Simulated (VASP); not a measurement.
# InF (Pm-3m) in VASP: single point with PBE

Aim: the single point of InF with PBE.

Program: VASP 6.6.1. These are calculated values, not measurements. Logs are shortened: lines on timing, memory, paths and dates and some standing lists are left out, and cuts for length are marked.

### 1 The crystal as given

It takes space group Pm-3m (No. 221, cubic). Conventional cell: a = 2.997 Å, b = 2.997 Å, c = 2.997 Å, α = 90.00°, β = 90.00°, γ = 90.00°. Around In (site symmetry m-3m) lie 8 F at 2.60 Å. F (site symmetry m-3m) is surrounded by 8 In at 2.60 Å.

The cell comes from a database or a generator and needn't be the stable form of this composition.

### 2 Single point, PBE

The input, INCAR:

```
PREC = Accurate
ENCUT = 520
EDIFF = 1E-7
ISMEAR = 0
SIGMA = 0.05
LREAL = F
LASPH = T
NELM = 100
ALGO = Normal
ISIF = 2
LWAVE = F
LCHARG = F
GGA = PE
NBANDS = 17
```

The input, KPOINTS:

```
regular mesh
0
Gamma
  6 6 6
```

The input, POSCAR:

```
InF
1.0
    2.9967115806      0.0000000000      0.0000000000
    0.0000000000      2.9967115806      0.0000000000
    0.0000000000      0.0000000000      2.9967115806
In F
1 1
Direct
    0.0000000000      0.0000000000      0.0000000000
    0.5000000000      0.5000000000      0.5000000000
```

Potentials or basis: VASP PAW PBE potentials, release 64 (In_d, F).

On the command line:

```sh
$ cat potpaw_PBE.64/In_d/POTCAR potpaw_PBE.64/F/POTCAR > POTCAR
$ mpirun -np 1 vasp_std > vasp.out
```

OUTCAR:

```text
PREC = Accurate
   ENCUT = 520
   EDIFF = 1E-7
   ISMEAR = 0
   LREAL = F
   LASPH = T
   NELM = 100
   ISIF = 2
   GGA = PE

 ion  position               nearest neighbor table
   1  0.000  0.000  0.000-   2 2.60   2 2.60   2 2.60   2 2.60   2 2.60   2 2.60   2 2.60   2 2.60

   2  0.500  0.500  0.500-   1 2.60   1 2.60   1 2.60   1 2.60   1 2.60   1 2.60   1 2.60   1 2.60

  LATTYP: Found a simple cubic cell.
 ALAT       =     2.9967115806

  Lattice vectors:

 A1 = (   2.9967115806,   0.0000000000,   0.0000000000)
 A2 = (   0.0000000000,   2.9967115806,   0.0000000000)
 A3 = (   0.0000000000,   0.0000000000,   2.9967115806)

Analysis of symmetry for initial positions (statically):
=====================================================================
 Subroutine PRICEL returns:
 Original cell was already a primitive cell.

 Routine SETGRP: Setting up the symmetry group for a
 simple cubic supercell.

 Subroutine GETGRP returns: Found 48 space group operations
 (whereof 48 operations were pure point group operations)
 out of a pool of 48 trial point group operations.

The static configuration has the point symmetry O_h .

Analysis of symmetry for dynamics (positions and initial velocities):
=====================================================================
 Subroutine PRICEL returns:
 Original cell was already a primitive cell.

 Routine SETGRP: Setting up the symmetry group for a
 simple cubic supercell.

 Subroutine GETGRP returns: Found 48 space group operations
 (whereof 48 operations were pure point group operations)
 out of a pool of 48 trial point group operations.

The dynamic configuration has the point symmetry O_h .

 Subroutine INISYM returns: Found 48 space group operations
 (whereof 48 operations are pure point group operations),
 and found     1 'primitive' translations

----------------------------------------------------------------------------------------

                                     Primitive cell

  volume of cell :      26.9113

  direct lattice vectors                    reciprocal lattice vectors
     2.996711581  0.000000000  0.000000000     0.333699114  0.000000000  0.000000000
     0.000000000  2.996711581  0.000000000     0.000000000  0.333699114  0.000000000
     0.000000000  0.000000000  2.996711581     0.000000000  0.000000000  0.333699114

  length of vectors
     2.996711581  2.996711581  2.996711581     0.333699114  0.333699114  0.333699114

  position of ions in fractional coordinates (direct lattice)
     0.000000000  0.000000000  0.000000000
     0.500000000  0.500000000  0.500000000

  ion indices of the primitive-cell ions
   primitive index   ion index
                 1           1
                 2           2

----------------------------------------------------------------------------------------

 KPOINTS: regular mesh

Automatic generation of k-mesh.
 Grid dimensions read from file:
 generate k-points for:    6    6    6

 Generating k-lattice:

  Cartesian coordinates                     Fractional coordinates (reciprocal lattice)
     0.055616519  0.000000000  0.000000000     0.166666667  0.000000000  0.000000000
     0.000000000  0.055616519  0.000000000     0.000000000  0.166666667  0.000000000
     0.000000000  0.000000000  0.055616519     0.000000000  0.000000000  0.166666667

  Length of vectors
     0.055616519  0.055616519  0.055616519

  Shift w.r.t. Gamma in fractional coordinates (k-lattice)
     0.000000000  0.000000000  0.000000000

 Subroutine IBZKPT returns following result:
 ===========================================

 Found     20 irreducible k-points:

 Following reciprocal coordinates:
            Coordinates               Weight
  0.000000  0.000000  0.000000      1.000000
  0.166667  0.000000  0.000000      6.000000
  0.333333  0.000000  0.000000      6.000000
  0.500000  0.000000  0.000000      3.000000
  0.166667  0.166667  0.000000     12.000000
  0.333333  0.166667  0.000000     24.000000
[... 12 lines left out ...]
  0.500000  0.500000  0.333333      6.000000
  0.500000  0.500000  0.500000      1.000000
   k-points           NKPTS =     20   k-points in BZ     NKDIM =     20   number of bands    NBANDS=     17
   number of dos      NEDOS =    301   number of ions     NIONS =      2
   total plane-waves  NPLWV =  13824
   dimension x,y,z NGX =    24 NGY =   24 NGZ =   24
   dimension x,y,z NGXF=    48 NGYF=   48 NGZF=   48
   ions per type =               1   1
   NGX,Y,Z   is equivalent  to a cutoff of  13.31, 13.31, 13.31 a.u.
   NGXF,Y,Z  is equivalent  to a cutoff of  26.63, 26.63, 26.63 a.u.
 SYSTEM =  unknown system
   PREC   = accura    normal or accurate (medium, high low for compatibility)
   ISTART =      0    job   : 0-new  1-cont  2-samecut
   ICHARG =      2    charge: 1-file 2-atom 10-const
   ISPIN  =      1    spin polarized calculation?
   LNONCOLLINEAR =      F non collinear calculations
   LSORBIT =      F    spin-orbit coupling
   LASPH  =      T    aspherical Exc in radial PAW
   ENCUT  =  520.0 eV  38.22 Ry    6.18 a.u.   5.57  5.57  5.57*2*pi/ulx,y,z
   NELM   =    100;   NELMIN=  2; NELMDL= -5     # of ELM steps
   EDIFF  = 0.1E-06   stopping-criterion for ELM
   LREAL  =      F    real-space projection
   EDIFFG = 0.1E-05   stopping-criterion for IOM
   NSW    =      0    number of steps for IOM
   IBRION =     -1    ionic relax: 0-MD 1-quasi-New 2-CG
   NFREE  =      0    steps in history (QN), initial steepest desc. (CG)
   ISIF   =      2    stress and relaxation
   ISYM   =      2    0-nonsym 1-usesym 2-fastsym
   POTIM  = 0.5000    time-step for ionic-motion
   TEBEG  =    0.0;   TEEND  =   0.0 temperature during run
   PSTRESS=    0.0 pullay stress
   NELECT =      20.0000    total number of electrons
   NUPDOWN=      -1.0000    fix difference up-down
   EMIN   =  10.00;   EMAX   =-10.00  energy-range for DOS
   EFERMI =   0.00;   METHOD = LEGACY
   ISMEAR =     0;   SIGMA  =   0.05  broadening in eV -4-tet -1-fermi 0-gaus
   EFERMI_NEDOS =   21; number of points for ismear=-14 and -15
   IALGO  =     38    algorithm
   IMIX   =      4    mixing-type and parameters
     AMIX     =   0.40;   BMIX     =  1.00
     AMIX_MAG =   1.60;   BMIX_MAG =  1.00
  volume/ion in A,a.u.               =      13.46        90.80
  Fermi-wavevector in a.u.,A,eV,Ry     =   1.482882  2.802240 29.918376  2.198939
  Thomas-Fermi vector in A             =   2.596613
   LORBIT       =      0    0 simple, 1 ext, 2 COOP (PROOUT), +10 PAW based schemes
   GGA     = PE    functional components
   LHFCALC =     F    Hartree Fock is set to
   AEXX    =    0.0000 exact exchange contribution
   IVDW    =     0    specifies the selected vdW correction
   LEPSILON=     F    determine dielectric tensor
   LRPA    =     F    only Hartree local field effects (RPA)
 non-spin polarized calculation
 Gauss-broadening in eV      SIGMA  =   0.05
  energy-cutoff  :      520.00
  volume of cell :       26.91
 maximum number of plane-waves:       739
 NGX is ok and might be reduce to    24
   NGX = 11   NGY = 11   NGZ = 11

 number of electron      20.0000019 magnetization

 Free energy of the ion-electron system (eV)
  ---------------------------------------------------
  ext. energy  EPLUGINS =         0.00000000
  ---------------------------------------------------
  free energy    TOTEN  =        -6.48787182 eV

  energy without entropy =       -6.48715764  energy(sigma->0) =       -6.48751473

 E-fermi :   9.0391     XC(G=0): -11.6180

 val. band max:        9.0239003057   @ k =   0.5000   0.5000   0.3333
 cond. band min:       9.4379845049   @ k =   0.5000   0.1667   0.0000
 fundamental gap:      0.4140841992
 Fermi energy:         9.0391288154

 k-point     1 :       0.0000    0.0000    0.0000
  band No.  band energies     occupation
      1     -15.4135      2.00000
      2      -5.9449      2.00000
      3      -5.9449      2.00000
      4      -5.0901      2.00000
      5      -5.0901      2.00000
      6      -5.0901      2.00000
[... 9 lines left out ...]
     16      30.3398      0.00000
     17      30.3402      0.00000

 k-point     2 :       0.1667    0.0000    0.0000
  band No.  band energies     occupation
      1     -15.3462      2.00000
      2      -5.9299      2.00000
      3      -5.8089      2.00000
      4      -5.1646      2.00000
      5      -5.1646      2.00000
      6      -5.0844      2.00000
[... 9 lines left out ...]
     16      27.6975      0.00000
     17      29.3466      0.00000

 k-point     3 :       0.3333    0.0000    0.0000
  band No.  band energies     occupation
      1     -15.2076      2.00000
      2      -5.8998      2.00000
      3      -5.5588      2.00000
      4      -5.3088      2.00000
      5      -5.3088      2.00000
      6      -5.0730      2.00000
[... 9 lines left out ...]
     16      25.6521      0.00000
     17      28.6264      0.00000

 k-point     4 :       0.5000    0.0000    0.0000
  band No.  band energies     occupation
      1     -15.1359      2.00000
      2      -5.8846      2.00000
      3      -5.4498      2.00000
      4      -5.3786      2.00000
      5      -5.3786      2.00000
      6      -5.0673      2.00000
[... 9 lines left out ...]
     16      27.8779      0.00000
     17      28.6051      0.00000
[... 263 lines left out ...]
      1     -14.8922      2.00000
      2      -5.6706      2.00000
      3      -5.5646      2.00000
      4      -5.5286      2.00000
      5      -5.1425      2.00000
      6      -4.9646      2.00000
[... 9 lines left out ...]
     16      22.8731      0.00000
     17      30.3622      0.00000

 k-point    19 :       0.5000    0.5000    0.3333
  band No.  band energies     occupation
      1     -14.8425      2.00000
      2      -5.6868      2.00000
      3      -5.6609      2.00000
      4      -5.6609      2.00000
      5      -5.0512      2.00000
      6      -4.8535      2.00000
[... 9 lines left out ...]
     16      22.1003      0.00000
     17      29.5600      0.00000

 k-point    20 :       0.5000    0.5000    0.5000
  band No.  band energies     occupation
      1     -14.7871      2.00000
      2      -5.7709      2.00000
      3      -5.7709      2.00000
      4      -5.7709      2.00000
      5      -4.8499      2.00000
      6      -4.8499      2.00000
[... 9 lines left out ...]
     16      21.6444      0.00000
     17      28.5111      0.00000

------------------------ aborting loop because EDIFF is reached ----------------------------------------

  FORCE on cell =-STRESS in cart. coord.  units (eV):
  Direction    XX          YY          ZZ          XY          YZ          ZX
  --------------------------------------------------------------------------------------
  -------------------------------------------------------------------------------------
  Total        5.5846910      5.5846910      5.5846910      0.0000000      0.0000000     -0.0000000
  in kB      332.4871714    332.4871714    332.4871714      0.0000000      0.0000000     -0.0000000
  external PRESSURE =     332.4871714 kB  Pullay stress =       0.0000000 kB

 VOLUME and BASIS-vectors are now :
 -----------------------------------------------------------------------------
  energy-cutoff  :      520.00
  volume of cell :       26.91
      direct lattice vectors                 reciprocal lattice vectors
     2.996711581  0.000000000  0.000000000     0.333699114  0.000000000  0.000000000
     0.000000000  2.996711581  0.000000000     0.000000000  0.333699114  0.000000000
     0.000000000  0.000000000  2.996711581     0.000000000  0.000000000  0.333699114

 POSITION                                       TOTAL-FORCE (eV/Angst)
 -----------------------------------------------------------------------------------
      0.00000      0.00000      0.00000         0.000000      0.000000      0.000000
      1.49836      1.49836      1.49836         0.000000      0.000000      0.000000
 -----------------------------------------------------------------------------------
    total drift:                                0.000000      0.000000     -0.000000

  FREE ENERGIE OF THE ION-ELECTRON SYSTEM (eV)
  ---------------------------------------------------
  free  energy   TOTEN  =        -6.4878718164 eV

  energy  without entropy=       -6.4871576389  energy(sigma->0) =       -6.48751473
```

Wall time 5.4 s (1 thread of Intel Xeon Platinum 8488C (Sapphire Rapids), shared host); peak memory 0.14 GiB.

Results:

* Free energy: -6.4879 eV
* Pressure: 33.2 GPa
* Band gap on the k mesh: none (metal or under the smearing width)

Caveat: the pressure on the cell as given is tens of GPa.
